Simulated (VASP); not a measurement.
All values below come from vdW-DF-cx, VASP's PBE PAW potentials (set 64) (plane waves; VASP).

VASP input:

### POSCAR
```
TiN
1
   -0.0000000000     2.1086819903     2.1086819903
    2.1086819903    -0.0000000000     2.1086819903
    2.1086819903     2.1086819903    -0.0000000000
Ti N
1 1
Direct
  0.0000000000   0.0000000000   0.0000000000
  0.5000000000   0.5000000000   0.5000000000
```

**INCAR**
```
SYSTEM = TiN
PREC = Accurate
ENCUT = 520
EDIFF = 1E-7
NELM = 100
ALGO = Normal
LREAL = .FALSE.
LASPH = .TRUE.
ISMEAR = -5
GGA = CX
LUSE_VDW = .TRUE.
AGGAC = 0.0
LMAXMIX = 4
LWAVE = .FALSE.
LCHARG = .TRUE.
LORBIT = 11
NEDOS = 601
ISIF = 2
```

**KPOINTS**
```
Automatic
0
G
17 17 17
0 0 0
```

POTCAR, in this order: Ti_sv N (PBE.64 set). Program: vasp_std.

Output of the run:

File OUTCAR:
```
 ion  position               nearest neighbor table
   1  0.000  0.000  0.000-   2 2.11   2 2.11   2 2.11   2 2.11   2 2.11   2 2.11
   2  0.500  0.500  0.500-   1 2.11   1 2.11   1 2.11   1 2.11   1 2.11   1 2.11
  LATTYP: Found a face centered cubic cell.
 ALAT       =     4.2173639806
 Subroutine PRICEL returns:
 Original cell was already a primitive cell.
 Subroutine GETGRP returns: Found 48 space group operations
The static configuration has the point symmetry O_h .
The dynamic configuration has the point symmetry O_h .
 Subroutine INISYM returns: Found 48 space group operations
 Subroutine IBZKPT returns following result:
 Found    165 irreducible k-points:

 Following reciprocal coordinates:
            Coordinates               Weight
  0.000000  0.000000  0.000000      1.000000
  0.058824  0.000000  0.000000      8.000000
  0.117647  0.000000  0.000000      8.000000
  0.176471  0.000000  0.000000      8.000000
  0.235294  0.000000  0.000000      8.000000
  0.294118  0.000000  0.000000      8.000000
  0.352941  0.000000  0.000000      8.000000
  0.411765  0.000000  0.000000      8.000000
  0.470588  0.000000  0.000000      8.000000
  0.058824  0.058824  0.000000      6.000000
  0.117647  0.058824  0.000000     24.000000
  0.176471  0.058824  0.000000     24.000000
  0.235294  0.058824  0.000000     24.000000
  0.294118  0.058824  0.000000     24.000000
  0.352941  0.058824  0.000000     24.000000
  0.411765  0.058824  0.000000     24.000000
  0.470588  0.058824  0.000000     24.000000
 -0.470588  0.058824  0.000000     24.000000
 -0.411765  0.058824  0.000000     24.000000
 -0.352941  0.058824  0.000000     24.000000
 -0.294118  0.058824  0.000000     24.000000
 -0.235294  0.058824  0.000000     24.000000
 -0.176471  0.058824  0.000000     24.000000
 -0.117647  0.058824  0.000000     24.000000
...
```

**OSZICAR**
```
       N       E                     dE             d eps       ncg     rms          rms(c)
DAV:   1     0.145442333609E+03    0.14544E+03   -0.89929E+03  3960   0.170E+03
DAV:   2    -0.834611310718E+01   -0.15379E+03   -0.14773E+03  4140   0.420E+02
DAV:   3    -0.204574664533E+02   -0.12111E+02   -0.11850E+02  4832   0.116E+02
DAV:   4    -0.210170316872E+02   -0.55957E+00   -0.55852E+00  5500   0.240E+01
DAV:   5    -0.210316580039E+02   -0.14626E-01   -0.14621E-01  5048   0.341E+00    0.189E+01
DAV:   6    -0.163183601936E+02    0.47133E+01   -0.30214E+01  4844   0.714E+01    0.670E+00
DAV:   7    -0.160531216903E+02    0.26524E+00   -0.31183E+00  4588   0.229E+01    0.504E+00
DAV:   8    -0.161200066107E+02   -0.66885E-01   -0.10735E+00  4272   0.151E+01    0.402E+00
DAV:   9    -0.160252402409E+02    0.94766E-01   -0.25820E-01  4224   0.799E+00    0.105E+00
DAV:  10    -0.160230188058E+02    0.22214E-02   -0.74437E-02  4332   0.404E+00    0.642E-01
DAV:  11    -0.160209214906E+02    0.20973E-02   -0.95426E-03  4344   0.139E+00    0.122E-01
DAV:  12    -0.160208556377E+02    0.65853E-04   -0.98068E-04  5688   0.490E-01    0.437E-02
DAV:  13    -0.160208474239E+02    0.82138E-05   -0.14173E-04  4992   0.182E-01    0.112E-02
DAV:  14    -0.160208475259E+02   -0.10205E-06   -0.53598E-06  4628   0.282E-02    0.236E-03
DAV:  15    -0.160208473341E+02    0.19184E-06   -0.73626E-07  5132   0.120E-02    0.143E-03
DAV:  16    -0.160208473295E+02    0.45220E-08   -0.56364E-08  2168   0.273E-03
   1 F= -.16020847E+02 E0= -.16020847E+02  d E =0.000000E+00
```

**OUTCAR**
```
------------------------ aborting loop because EDIFF is reached ----------------------------------------
  FORCE on cell =-STRESS in cart. coord.  units (eV):
  Direction    XX          YY          ZZ          XY          YZ          ZX
  --------------------------------------------------------------------------------------
  Total       -0.0098500     -0.0098500     -0.0098500      0.0000000     -0.0000000     -0.0000000
  in kB       -0.8415599     -0.8415599     -0.8415599      0.0000000     -0.0000000     -0.0000000
  external PRESSURE =      -0.8415599 kB  Pullay stress =       0.0000000 kB
  volume of cell :       18.75
      direct lattice vectors                 reciprocal lattice vectors
     0.000000000  2.108681990  2.108681990    -0.237114938  0.237114938  0.237114938
     2.108681990  0.000000000  2.108681990     0.237114938 -0.237114938  0.237114938
     2.108681990  2.108681990  0.000000000     0.237114938  0.237114938 -0.237114938
 POSITION                                       TOTAL-FORCE (eV/Angst)
 -----------------------------------------------------------------------------------
      0.00000      0.00000      0.00000         0.000000      0.000000      0.000000
      2.10868      2.10868      2.10868         0.000000      0.000000      0.000000
 -----------------------------------------------------------------------------------
    total drift:                                0.000000     -0.000000     -0.000000
  FREE ENERGIE OF THE ION-ELECTRON SYSTEM (eV)
  ---------------------------------------------------
  free  energy   TOTEN  =       -16.0208473295 eV

  energy  without entropy=      -16.0208473295  energy(sigma->0) =      -16.02084733

 total charge

# of ion       s       p       d       tot
------------------------------------------
    1        2.185   6.240   2.001  10.427
    2        1.244   2.514   0.000   3.758
--------------------------------------------------
tot          3.429   8.755   2.001  14.185
```
(Selected blocks of OUTCAR.)

### OUTCAR
```
 val. band max:       11.5908335415   @ k =  -0.1765   0.1176   0.0000

 cond. band min:      11.4993547832   @ k =   0.1176   0.0000   0.0000


 Fermi energy:        11.5733076613

 k-point     1 :       0.0000    0.0000    0.0000
  band No.  band energies     occupation
      1     -46.0459      2.00000
      2     -22.1410      2.00000
      3     -22.1410      2.00000
      4     -22.1410      2.00000
      5      -5.5590      2.00000
      6       9.5200      2.00000
      7       9.5200      2.00000
      8       9.5200      2.00000
      9      10.9234      2.00000
     10      10.9234      2.00000
     11      10.9234      2.00000
     12      12.1605      0.00000

 k-point     2 :       0.0588    0.0000    0.0000
  band No.  band energies     occupation
      1     -46.0423      2.00000
      2     -22.1657      2.00000
      3     -22.1431      2.00000
      4     -22.1431      2.00000
      5      -5.4894      2.00000
      6       9.1081      2.00000
      7       9.2096      2.00000
      8       9.2096      2.00000
      9      11.0320      2.00000
     10      11.0320      2.00000
     11      11.1442      2.04439
     12      12.4785      0.00000

 k-point     3 :       0.1176    0.0000    0.0000
  band No.  band energies     occupation
      1     -46.0320      2.00000
      2     -22.2359      2.00000
      3     -22.1488      2.00000
      4     -22.1488      2.00000
      5      -5.2865      2.00000
      6       8.2483      2.00000
      7       8.5843      2.00000
      8       8.5843      2.00000
      9      11.2583      2.00000
     10      11.2583      2.41401
     11      11.4994      0.98299
     12      13.2168      0.00000

 k-point     4 :       0.1765    0.0000    0.0000
  band No.  band energies     occupation
      1     -46.0164      2.00000
      2     -22.3408      2.00000
      3     -22.1576      2.00000
      4     -22.1576      2.00000
      5      -4.9681      2.00000
      6       7.2461      2.00000
...
```

For a metal the tetrahedron method with Blöchl corrections gives inexact stress and forces.

The compound is TiN in the rock salt structure. It was relaxed first. The electron count is odd and the run is not spin-polarised, which forces a metal.
